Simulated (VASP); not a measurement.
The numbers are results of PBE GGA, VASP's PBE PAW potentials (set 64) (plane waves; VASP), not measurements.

VASP input:

File POSCAR:
```
TePb
1
    0.0000000000     3.2708950000     3.2708950000
    3.2708950000     0.0000000000     3.2708950000
    3.2708950000     3.2708950000     0.0000000000
Te Pb
1 1
Direct
  0.0000000000   0.0000000000   0.0000000000
  0.5000000000   0.5000000000   0.5000000000
```

**INCAR**
```
! general
SYSTEM  = TePb
PREC    = Normal
ENCUT   = 500
LREAL   = F
LASPH   = T
NBANDS  = 96

! electronic loop
EDIFF   = 1E-8
NELM    = 1
ALGO    = Exact

! smearing
ISMEAR  = 0
SIGMA   = 0.01

! functional
GGA     = PE

! output
LWAVE   = T
LCHARG  = F

! other
LOPTICS = T
```

File KPOINTS:
```
Automatic mesh
0
Gamma
5 5 5
0 0 0
```

POTCAR, in this order: Te_GW Pb_d_GW (PBE.64 set). Program: vasp_std. Read from the step before: WAVECAR.

What VASP printed:

### OSZICAR
```
       N       E                     dE             d eps       ncg     rms          rms(c)
DIA:   1    -0.752162399038E+01   -0.75216E+01    0.00000E+00     0   0.000E+00
   1 F= -.75216240E+01 E0= -.75216240E+01  d E =0.000000E+00
 imaginary and real dielectric function
```

**OUTCAR**
```


 plasma frequency squared (from intraband transitions) (eV^2)
  --------------------------------------------------------------------------------------
       0.000       0.000       0.000
       0.000       0.000       0.000
       0.000       0.000       0.000

 plasma frequency squared (from interband transitions, int dw w eps(2)(w)) (eV^2)
  --------------------------------------------------------------------------------------
     491.640       0.000       0.000      -0.000       0.000       0.000
       0.000       0.000     491.640       0.000       0.000       0.000
       0.000      -0.000       0.000      -0.000     491.640       0.000
```
(Selected blocks of OUTCAR.)

**OUTCAR**
```
 val. band max:        3.4914543428   @ k =  -0.2000   0.2000   0.0000

 cond. band min:       4.7199622340   @ k =   0.4000   0.0000   0.0000



 k-point     1 :       0.0000    0.0000    0.0000
  band No.  band energies     occupation
      1    -135.7039      2.00000
      2     -12.9961      2.00000
      3     -12.9961      2.00000
      4     -12.9896      2.00000
      5     -12.9896      2.00000
      6     -12.9896      2.00000
      7      -8.0958      2.00000
      8      -2.0653      2.00000
      9       2.4176      2.00000
     10       2.4176      2.00000
     11       2.4176      2.00000
     12       7.6604      0.00000
     13       7.6604      0.00000
     14       7.6604      0.00000
     15       9.5319      0.00000
     16       9.5319      0.00000
     17       9.5319      0.00000
     18      11.0815      0.00000
     19      11.1208      0.00000
     20      11.6739      0.00000
     21      11.6739      0.00000
     22      21.9483      0.00000
     23      21.9483      0.00000
     24      21.9483      0.00000
     25      22.7781      0.00000
     26      22.7781      0.00000
     27      22.7781      0.00000
     28      24.7449      0.00000
     29      24.7449      0.00000
     30      24.7449      0.00000
     31      25.5185      0.00000
     32      25.5185      0.00000
     33      27.4948      0.00000
     34      27.4948      0.00000
     35      27.4948      0.00000
     36      28.6578      0.00000
     37      29.7235      0.00000
     38      29.7235      0.00000
     39      29.7235      0.00000
     40      30.2527      0.00000
     41      32.3354      0.00000
     42      33.8282      0.00000
     43      33.8282      0.00000
     44      34.5179      0.00000
     45      34.5179      0.00000
     46      34.5179      0.00000
     47      34.6752      0.00000
     48      34.6752      0.00000
     49      34.6752      0.00000
     50      35.8687      0.00000
     51      35.8687      0.00000
     52      35.8687      0.00000
...
```

This step makes one exact diagonalisation from the orbitals of the step before, to get the empty bands. The Γ-centred 5×5×5 mesh misses the L point, where PbTe has its direct gap. The band edges printed above are therefore only the extremes on this mesh: the gap between them is too wide, and its indirect character comes from the mesh. Unless said otherwise, spin-orbit coupling is left out, though it shifts the bands of the heavy elements here.

The structure comes from a computed database's TePb entry (Fm-3m); how it stands against other phases isn't given here. The cell was not relaxed at this level.
